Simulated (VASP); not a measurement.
A VASP 6.6.1 single-point calculation on SnI₂

INCAR

```
ISMEAR = -1
EDIFF = 1E-7
PREC = Accurate
ENCUT = 520
NBANDS = 21
IBRION = -1
MAGMOM = 1.0 1.0
ISPIN = 2
LCHARG = .FALSE.
NSW = 0
NELM = 66
LWAVE = .FALSE.
LASPH = .TRUE.
LREAL = .FALSE.
ISIF = 2
GGA = PE
SIGMA = 0.02
```

KPOINTS

```
KPOINTS created by Atomic Simulation Environment
0
Gamma
6 6 6
0 0 0
```

POSCAR

```
Sn I
 1.0000000000000000
    -0.0000000000000000    3.9144020073638610    3.9144020073638610
     3.9144020073638610   -0.0000000000000000    3.9144020073638610
     3.9144020073638610    3.9144020073638610   -0.0000000000000000
 Sn  I
   1   2
Cartesian
 -0.0000000000000000  0.0000000000000000  0.0000000000000000
  1.9572010036819305  1.9572010036819305  1.9572010036819305
  5.8716030110457913  5.8716030110457913  5.8716030110457913
```

The recommended PBE PAW datasets give the neutral cell 28 valence electrons.

Command

```
mpirun -np 1 vasp_std
```

Standard output (part)

```
POSCAR found type information on POSCAR SnI
 POSCAR found :  2 types and       3 ions
|     EEEEEEE  RRRRRR   RRRRRR   OOOOOOO  RRRRRR      ###     ###     ###     |
|     E        R     R  R     R  O     O  R     R     ###     ###     ###     |
|     E        R     R  R     R  O     O  R     R     ###     ###     ###     |
|     EEEEE    RRRRRR   RRRRRR   O     O  RRRRRR       #       #       #      |
|     E        R    R   R    R   O     O  R    R      ###     ###     ###     |
|     EEEEEEE  R     R  R     R  OOOOOOO  R     R     ###     ###     ###     |
|     ERROR: You have set 2 value(s) for MAGMOM; however for                  |
|     spin-polarized calculations (ISPIN=2), MAGMOM has to be a list of       |
|     NIONS values. NIONS=3 in your calculation.                              |
|       ---->  I REFUSE TO CONTINUE WITH THIS SICK JOB ... BYE!!! <----       |
```

VASP stopped before the first electronic step.

Question: Why shouldn't this run be trusted?

Answer: Too few starting moments. VASP stopped before the first electronic step.

The VASP run behind this (3 atoms in its input) lasted 0.8 s of wall time on one MPI rank of Intel Xeon Platinum 8488C. The host was shared, so the time is rough.
